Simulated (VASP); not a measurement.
Level of theory: PBE GGA, VASP's PBE PAW potentials (set 64) (plane waves; VASP).

A VASP calculation is set up with these files.

### INCAR
```
PREC  =  Normal
ALGO  =  Fast
NELM  =  100
GGA  =  PE
ISMEAR  =  0   ! Gaussian
LCHARG  =  .FALSE.
ENCUT  =  400   ! plane-wave cut-off (eV)
ISIF  =  2
LWAVE  =  .FALSE.
EDIFF  =  1E-5   ! SCF stop (eV)
IBRION  =  2   ! conjugate gradients
ISYM  =  0
LREAL  =  Auto
NELECT  =  578.0
SIGMA  =  0.05
LASPH  =  .TRUE.   ! aspherical one-centre terms
NSW  =  60
SYSTEM  =  Cd32ClTe31
EDIFFG  =  -0.03   ! ionic stop
LMAXMIX  =  4   ! l cut-off of mixed one-centre charges
NELMIN  =  4
```

POSCAR:
```
Cd32ClTe31
1.0
 13.2498873621   0.0000000000   0.0000000000
  0.0000000000  13.2498873621   0.0000000000
  0.0000000000   0.0000000000  13.2498873621
Cd Te Cl
32 31 1
Cart
  6.6249436811   0.0000000000   0.0000000000
  9.9374155216   3.3124718405   0.0000000000
  9.9374155216   0.0000000000   3.3124718405
  0.0000000000   0.0000000000   0.0000000000
  3.3124718405   3.3124718405   0.0000000000
  6.6249436811   6.6249436811   0.0000000000
  9.9374155216   9.9374155216   0.0000000000
  3.3124718405   0.0000000000   3.3124718405
  6.6001133921   3.2684424648   3.3561434693
  9.9262723663   6.6125550364   3.3279742087
  6.6249436811   0.0000000000   6.6249436811
  9.9649752873   3.2932462540   6.6738357654
  9.9374155216   0.0000000000   9.9374155216
  0.0000000000   6.6249436811   0.0000000000
  3.3124718405   9.9374155216   0.0000000000
  0.0000000000   3.3124718405   3.3124718405
  3.3124718405   6.6249436811   3.3124718405
  6.6249436811   9.9374155216   3.3124718405
  0.0000000000   0.0000000000   6.6249436811
  3.3124718405   3.3124718405   6.6249436811
  6.6195112272   6.5967744205   6.6643753458
  9.9374155216   9.9374155216   6.6249436811
  3.3124718405   0.0000000000   9.9374155216
  6.6249436811   3.3124718405   9.9374155216
  9.9374155216   6.6249436811   9.9374155216
  0.0000000000   9.9374155216   3.3124718405
  0.0000000000   6.6249436811   6.6249436811
  3.3124718405   9.9374155216   6.6249436811
  0.0000000000   3.3124718405   9.9374155216
  3.3124718405   6.6249436811   9.9374155216
  6.6249436811   9.9374155216   9.9374155216
  0.0000000000   9.9374155216   9.9374155216
  8.2811796013   1.6562359203   1.6562359203
 11.5936514418   4.9687077608   1.6562359203
 11.5936514418   1.6562359203   4.9687077608
  1.6562359203   1.6562359203   1.6562359203
  4.9687077608   4.9687077608   1.6562359203
  8.2811796013   8.2811796013   1.6562359203
 11.5936514418  11.5936514418   1.6562359203
  4.9687077608   1.6562359203   4.9687077608
 11.5936514418   8.2811796013   4.9687077608
  8.2811796013   1.6562359203   8.2811796013
 11.5936514418   4.9687077608   8.2811796013
 11.5936514418   1.6562359203  11.5936514418
  1.6562359203   8.2811796013   1.6562359203
  4.9687077608  11.5936514418   1.6562359203
  1.6562359203   4.9687077608   4.9687077608
  4.9687077608   8.2811796013   4.9687077608
  8.2811796013  11.5936514418   4.9687077608
  1.6562359203   1.6562359203   8.2811796013
  4.9687077608   4.9687077608   8.2811796013
  8.2811796013   8.2811796013   8.2811796013
 11.5936514418  11.5936514418   8.2811796013
  4.9687077608   1.6562359203  11.5936514418
  8.2811796013   4.9687077608  11.5936514418
 11.5936514418   8.2811796013  11.5936514418
  1.6562359203  11.5936514418   4.9687077608
  1.6562359203   8.2811796013   8.2811796013
  4.9687077608  11.5936514418   8.2811796013
  1.6562359203   4.9687077608  11.5936514418
  4.9687077608   8.2811796013  11.5936514418
  8.2811796013  11.5936514418  11.5936514418
  1.6562359203  11.5936514418  11.5936514418
  8.2859495608   5.0164868546   5.0093319154
```

**KPOINTS**
```
Automatic mesh
0
Gamma
1 1 1
0 0 0
```

POTCAR, in this order: Cd Te Cl (PBE.64 set). Program: vasp_gam.

The resulting files:

File OSZICAR:
```
...
DAV:   4    -0.156924035427E+03   -0.97858E+01   -0.97501E+01   784   0.149E+01
DAV:   5    -0.157132618080E+03   -0.20858E+00   -0.20850E+00   792   0.207E+00    0.310E+01
RMM:   6    -0.149389408478E+03    0.77432E+01   -0.18001E+01   692   0.640E+00    0.237E+01
RMM:   7    -0.148978981774E+03    0.41043E+00   -0.94304E+00   692   0.309E+00    0.615E+00
RMM:   8    -0.148911336976E+03    0.67645E-01   -0.63465E-01   692   0.131E+00    0.244E+00
RMM:   9    -0.148902743471E+03    0.85935E-02   -0.11493E-01   692   0.455E-01    0.957E-01
RMM:  10    -0.148903119990E+03   -0.37652E-03   -0.11918E-02   703   0.168E-01    0.264E-01
RMM:  11    -0.148904170597E+03   -0.10506E-02   -0.36303E-03   715   0.824E-02    0.889E-02
RMM:  12    -0.148904220469E+03   -0.49872E-04   -0.52424E-04   693   0.385E-02    0.540E-02
RMM:  13    -0.148904250939E+03   -0.30470E-04   -0.13567E-04   605   0.172E-02    0.514E-02
RMM:  14    -0.148904247485E+03    0.34548E-05   -0.49862E-05   501   0.103E-02
   1 F= -.14890425E+03 E0= -.14890425E+03  d E =-.148904E+03
       N       E                     dE             d eps       ncg     rms          rms(c)
DAV:   1    -0.148930998663E+03   -0.26748E-01   -0.92959E+00   728   0.433E+00    0.746E-01
RMM:   2    -0.148937453901E+03   -0.64552E-02   -0.81931E-02   692   0.445E-01    0.180E-01
RMM:   3    -0.148938404686E+03   -0.95078E-03   -0.11508E-02   693   0.172E-01    0.144E-01
RMM:   4    -0.148938422812E+03   -0.18126E-04   -0.17852E-03   692   0.670E-02    0.847E-02
RMM:   5    -0.148938453462E+03   -0.30650E-04   -0.52833E-04   687   0.341E-02    0.201E-02
RMM:   6    -0.148938458443E+03   -0.49807E-05   -0.11049E-04   561   0.147E-02    0.139E-02
RMM:   7    -0.148938461463E+03   -0.30203E-05   -0.27463E-05   454   0.728E-03
   2 F= -.14893846E+03 E0= -.14893846E+03  d E =-.342140E-01
       N       E                     dE             d eps       ncg     rms          rms(c)
DAV:   1    -0.148940458643E+03   -0.20002E-02   -0.26304E+01   712   0.732E+00    0.126E+00
RMM:   2    -0.148958569975E+03   -0.18111E-01   -0.23067E-01   692   0.758E-01    0.299E-01
RMM:   3    -0.148961206022E+03   -0.26360E-02   -0.32236E-02   693   0.291E-01    0.242E-01
RMM:   4    -0.148961252591E+03   -0.46569E-04   -0.49783E-03   692   0.113E-01    0.147E-01
RMM:   5    -0.148961329304E+03   -0.76714E-04   -0.15094E-03   692   0.580E-02    0.339E-02
RMM:   6    -0.148961343064E+03   -0.13759E-04   -0.29756E-04   649   0.244E-02    0.228E-02
RMM:   7    -0.148961352026E+03   -0.89627E-05   -0.87335E-05   541   0.128E-02
   3 F= -.14896135E+03 E0= -.14896135E+03  d E =-.571045E-01
       N       E                     dE             d eps       ncg     rms          rms(c)
DAV:   1    -0.148963603523E+03   -0.22605E-02   -0.20728E+00   744   0.224E+00    0.224E-01
RMM:   2    -0.148964692281E+03   -0.10888E-02   -0.13133E-02   692   0.203E-01    0.622E-02
RMM:   3    -0.148964864458E+03   -0.17218E-03   -0.20088E-03   699   0.787E-02    0.592E-02
RMM:   4    -0.148964853265E+03    0.11193E-04   -0.26607E-04   693   0.286E-02    0.319E-02
RMM:   5    -0.148964856263E+03   -0.29987E-05   -0.84530E-05   607   0.146E-02
   4 F= -.14896486E+03 E0= -.14896486E+03  d E =-.350424E-02
       N       E                     dE             d eps       ncg     rms          rms(c)
DAV:   1    -0.148965944950E+03   -0.10917E-02   -0.12971E+00   712   0.178E+00    0.175E-01
RMM:   2    -0.148966637956E+03   -0.69301E-03   -0.83523E-03   692   0.162E-01    0.500E-02
RMM:   3    -0.148966749806E+03   -0.11185E-03   -0.12843E-03   699   0.628E-02    0.493E-02
RMM:   4    -0.148966742817E+03    0.69888E-05   -0.17109E-04   693   0.229E-02    0.264E-02
RMM:   5    -0.148966745561E+03   -0.27434E-05   -0.55516E-05   540   0.118E-02
   5 F= -.14896675E+03 E0= -.14896675E+03  d E =-.539353E-02
       N       E                     dE             d eps       ncg     rms          rms(c)
DAV:   1    -0.148965475968E+03    0.12668E-02   -0.51850E+00   712   0.355E+00    0.351E-01
RMM:   2    -0.148968220500E+03   -0.27445E-02   -0.33122E-02   692   0.323E-01    0.982E-02
RMM:   3    -0.148968657062E+03   -0.43656E-03   -0.50636E-03   699   0.125E-01    0.954E-02
RMM:   4    -0.148968629824E+03    0.27238E-04   -0.67268E-04   693   0.455E-02    0.520E-02
RMM:   5    -0.148968637886E+03   -0.80619E-05   -0.21555E-04   691   0.233E-02    0.208E-02
RMM:   6    -0.148968636155E+03    0.17315E-05   -0.43555E-05   505   0.983E-03
   6 F= -.14896864E+03 E0= -.14896864E+03  d E =-.728413E-02
       N       E                     dE             d eps       ncg     rms          rms(c)
DAV:   1    -0.148969326972E+03   -0.68909E-03   -0.19039E+00   728   0.219E+00    0.257E-01
RMM:   2    -0.148970552274E+03   -0.12253E-02   -0.14431E-02   692   0.209E-01    0.574E-02
RMM:   3    -0.148970754849E+03   -0.20257E-03   -0.22858E-03   702   0.818E-02    0.632E-02
RMM:   4    -0.148970748022E+03    0.68269E-05   -0.28549E-04   697   0.299E-02    0.400E-02
RMM:   5    -0.148970745772E+03    0.22506E-05   -0.10904E-04   649   0.158E-02    0.120E-02
RMM:   6    -0.148970745582E+03    0.18987E-06   -0.15081E-05   428   0.579E-03
   7 F= -.14897075E+03 E0= -.14897075E+03  d E =-.210943E-02
       N       E                     dE             d eps       ncg     rms          rms(c)
DAV:   1    -0.148970953460E+03   -0.20769E-03   -0.74397E-01   728   0.137E+00    0.156E-01
RMM:   2    -0.148971437447E+03   -0.48399E-03   -0.56647E-03   692   0.130E-01    0.350E-02
RMM:   3    -0.148971516771E+03   -0.79323E-04   -0.89259E-04   702   0.511E-02    0.411E-02
RMM:   4    -0.148971513566E+03    0.32047E-05   -0.10950E-04   673   0.186E-02    0.256E-02
RMM:   5    -0.148971512858E+03    0.70798E-06   -0.42495E-05   470   0.992E-03
   8 F= -.14897151E+03 E0= -.14897151E+03  d E =-.287670E-02
       N       E                     dE             d eps       ncg     rms          rms(c)
DAV:   1    -0.148969414325E+03    0.20992E-02   -0.29748E+00   712   0.274E+00    0.319E-01
RMM:   2    -0.148971318022E+03   -0.19037E-02   -0.22696E-02   692   0.261E-01    0.713E-02
RMM:   3    -0.148971646279E+03   -0.32826E-03   -0.36554E-03   702   0.103E-01    0.793E-02
RMM:   4    -0.148971637355E+03    0.89243E-05   -0.45406E-04   696   0.376E-02    0.505E-02
RMM:   5    -0.148971634971E+03    0.23833E-05   -0.17270E-04   671   0.199E-02    0.156E-02
RMM:   6    -0.148971634689E+03    0.28171E-06   -0.25466E-05   450   0.745E-03
   9 F= -.14897163E+03 E0= -.14897163E+03  d E =-.299853E-02
       N       E                     dE             d eps       ncg     rms          rms(c)
DAV:   1    -0.148971301574E+03    0.33340E-03   -0.70666E-01   712   0.133E+00    0.160E-01
RMM:   2    -0.148971739690E+03   -0.43812E-03   -0.53105E-03   692   0.127E-01    0.352E-02
RMM:   3    -0.148971817605E+03   -0.77915E-04   -0.87062E-04   702   0.501E-02    0.363E-02
RMM:   4    -0.148971815599E+03    0.20057E-05   -0.10273E-04   672   0.182E-02    0.231E-02
RMM:   5    -0.148971814327E+03    0.12723E-05   -0.37031E-05   460   0.934E-03
  10 F= -.14897181E+03 E0= -.14897181E+03  d E =-.317817E-02
       N       E                     dE             d eps       ncg     rms          rms(c)
DAV:   1    -0.148971231531E+03    0.58407E-03   -0.25887E+00   712   0.258E+00    0.239E-01
RMM:   2    -0.148972808699E+03   -0.15772E-02   -0.18008E-02   692   0.236E-01    0.549E-02
RMM:   3    -0.148973083010E+03   -0.27431E-03   -0.29723E-03   706   0.926E-02    0.726E-02
RMM:   4    -0.148973072608E+03    0.10402E-04   -0.33653E-04   698   0.328E-02    0.475E-02
RMM:   5    -0.148973067590E+03    0.50187E-05   -0.15222E-04   688   0.175E-02    0.166E-02
RMM:   6    -0.148973066880E+03    0.70965E-06   -0.14103E-05   428   0.604E-03
  11 F= -.14897307E+03 E0= -.14897307E+03  d E =-.125255E-02
```

**OUTCAR**
```
------------------------ aborting loop because EDIFF is reached ----------------------------------------
  FORCE on cell =-STRESS in cart. coord.  units (eV):
  Direction    XX          YY          ZZ          XY          YZ          ZX
  --------------------------------------------------------------------------------------
  Total       11.3141271     11.3167898     11.3066479     -0.0013748     -0.0244979      0.0096416
  in kB        7.7928277      7.7946618      7.7876763     -0.0009469     -0.0168734      0.0066409
  external PRESSURE =       7.7917219 kB  Pullay stress =       0.0000000 kB
  volume of cell :     2326.14
      direct lattice vectors                 reciprocal lattice vectors
    13.249887362  0.000000000  0.000000000     0.075472340  0.000000000  0.000000000
     0.000000000 13.249887362  0.000000000     0.000000000  0.075472340  0.000000000
     0.000000000  0.000000000 13.249887362     0.000000000  0.000000000  0.075472340
  FREE ENERGIE OF THE ION-ELECTRON SYSTEM (eV)
  ---------------------------------------------------
  free  energy   TOTEN  =      -148.9730668801 eV

  energy  without entropy=     -148.9730668801  energy(sigma->0) =     -148.97306688

 reached required accuracy - stopping structural energy minimisation
```
(Selected blocks of OUTCAR.)

### CONTCAR
```
Cd32ClTe31
   1.00000000000000
    13.2498873621000008    0.0000000000000000    0.0000000000000000
     0.0000000000000000   13.2498873621000008    0.0000000000000000
     0.0000000000000000    0.0000000000000000   13.2498873621000008
  Cd              Te              Cl
    32    31     1
Direct
     0.5002428923693514    0.0005769682464161    0.0007429354420060
     0.7501078509514912    0.2499474375762839    0.9992246810210489
     0.7500249033960001    0.9990017360780303    0.2499401206547595
     0.0000958326193603    0.9997995228280903    0.9998684849626709
     0.2506145772399382    0.2502466712872466    0.0007322141354083
     0.4999159201357818    0.4999166186100244    0.9988260295007455
     0.7498070510504259    0.7494587411714362    0.0007218139584134
     0.2501968602611176    0.0001761695202481    0.2499615226246508
     0.4969340135172370    0.2469057166824523    0.2484949854180925
     0.7515304822848727    0.5019664829894490    0.2485088009047398
     0.5000417691527496    0.9982196228090671    0.5003289790387796
     0.7533387848117631    0.2473080435352802    0.5038886914131724
     0.7498556829829224    0.0002625068064902    0.7497061268092560
     0.9993174117489521    0.4998551933314183    0.0008426869354792
     0.2497296056585931    0.7501460987213919    0.9998968359476050
     0.0009447086734172    0.2499970222993767    0.2498774965751279
     0.2491439895255237    0.5001487767444320    0.2498930079489373
     0.4997350689193254    0.7507515645367830    0.2500306869790256
     0.9995867375161380    0.0002518516606740    0.4998282157238520
     0.2487232000298875    0.2499548623342556    0.5004495274541204
     0.4982780583799498    0.5017399769229799    0.5023143050549372
     0.7501333646207835    0.7507942048146350    0.5001372310762577
     0.2497881939207263    0.9997915515185015    0.7503607724894672
     0.4998017903806174    0.2499459905342021    0.7511209646901013
     0.7500156722587837    0.5003742159651312    0.7511029257704083
     0.9994218061894292    0.7494183922741945    0.2502145016636428
     0.0014685433984977    0.5003175937865380    0.4999231406541138
     0.2505043979208625    0.7493986938229551    0.4998353974811700
     0.9997619050802742    0.2500326633360164    0.7500665431185340
     0.2503870877503597    0.5000802182865617    0.7497611548906281
     0.4999223766764390    0.7494892614053982    0.7498120396377437
     0.0001608782123404    0.7502162483124369    0.7502837941017418
     0.6259951267827711    0.1265322074591275    0.1266818555719757
     0.8734031962530843    0.3739933984452131    0.1266448515308351
     0.8737878324845698    0.1262656746918138    0.3739666401407141
     0.1251886538941296    0.1251164667377151    0.1251406084774630
     0.3767088830495141    0.3761747416392099    0.1266494967789903
     0.6235901007554768    0.6233266045039593    0.1265316721752156
     0.8749249388478956    0.8747649772419498    0.1252123049781659
     0.3759703043112376    0.1258137431919201    0.3771736828114694
     0.8736275521249531    0.6234128444202451    0.3763869960666464
     0.6235046002718991    0.1260931566925302    0.6238980501445822
     0.8742331193398012    0.3768292670963625    0.6242400466363535
     0.8748076270140550    0.1250768151909853    0.8748702927851838
     0.1248264686619934    0.6248862772869699    0.1252325277182152
     0.3751136126326736    0.8751045089036248    0.1251651717218763
     0.1250893867432129    0.3749997067437754    0.3749321759614980
     0.3764784497938614    0.6232752274967325    0.3741158521605216
     0.6250397693095761    0.8747457944053397    0.3749769290162488
     0.1247128380083829    0.1249587001020454    0.6251345333304075
     0.3763391948505299    0.3737526650836173    0.6238100895279212
     0.6261027210140054    0.6237401239385107    0.6237327603427735
     0.8748649284084543    0.8751359858532021    0.6249557701714129
     0.3750071502792477    0.1250662513874030    0.8752667614302984
     0.6250527179894528    0.3749822924747855    0.8750646104565649
     0.8749315555298081    0.6249802673344205    0.8753134693863471
     0.1250129481331329    0.8748092333205565    0.3751571231733286
     0.1252297263064117    0.6249957651322541    0.6250540981745538
     0.3749033857062952    0.8747216932987104    0.6250774848171085
     0.1251510978253216    0.3750669891311448    0.8752410177968345
     0.3750979682414817    0.6248401097545127    0.8750242361769570
     0.6249330065543212    0.8748901782473856    0.8751803289776309
     0.1249860405286639    0.8749718119904366    0.8750457932810252
     0.6251686807198692    0.3759569020551417    0.3766241542042371
```

The cell is charged, with a uniform compensating background. The supercell is sampled at Γ alone, which is coarse: total energies, pressure and levels can be off, energies of defects by several tenths of an eV.

The cell is a supercell with a defect, built from CdTe (zinc blende): Cl_Te, charge -1. Cl on a Te site is a donor, and here its two surplus electrons fill the bottom of the host's conduction band, so this is not a true bound charge state of the defect. The run is not spin-polarised, so no state with unpaired spins was tried.
